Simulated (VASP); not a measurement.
Here is the system:

```xyz
8
Lattice="3.4317 0.0000 0.0000 -1.7159 2.9720 0.0000 0.0000 0.0000 11.6416" Properties=species:S:1:pos:R:3 pbc="T T T"
Y      0.0000     1.9813     1.4201
Y      1.7159     0.9907     7.2409
Y      1.7159     0.9907    10.2215
Y      0.0000     1.9813     4.4007
N      3.4317     0.0000     0.0000
N      3.4317     0.0000     5.8208
N      0.0000     1.9813     8.7312
N      1.7159     0.9907     2.9104
```

Calculation: r2SCAN meta-GGA, VASP's PBE PAW potentials (set 64) (plane waves; VASP). Run with 520 eV cut-off, 8×8×3 Γ-centred mesh, tetrahedra with Blöchl corrections, potentials Y_sv N.

The cores are frozen, which limits the accuracy of field gradients.

Question: Give the principal components of the electric field gradient (V/Å²) and the asymmetry η at each nucleus.

Answer: 
| atom | Vxx | Vyy | Vzz | η |
|---|---|---|---|---|
| Y1 | 0.4 | 0.4 | -0.9 | 0.00 |
| Y2 | 0.4 | 0.4 | -0.9 | 0.00 |
| Y3 | 0.4 | 0.4 | -0.9 | 0.00 |
| Y4 | 0.4 | 0.4 | -0.9 | 0.00 |
| N5 | 0.15 | 0.15 | -0.30 | 0.0 |
| N6 | 0.15 | 0.15 | -0.30 | 0.0 |
| N7 | -3.4 | -3.4 | 6.7 | 0.00 |
| N8 | -3.4 | -3.4 | 6.7 | 0.00 |

The structure was generated: YN was put into the TiAs type (P6_3/mmc), which need not be its known phase. It was relaxed first, which changed the volume by +5 %.
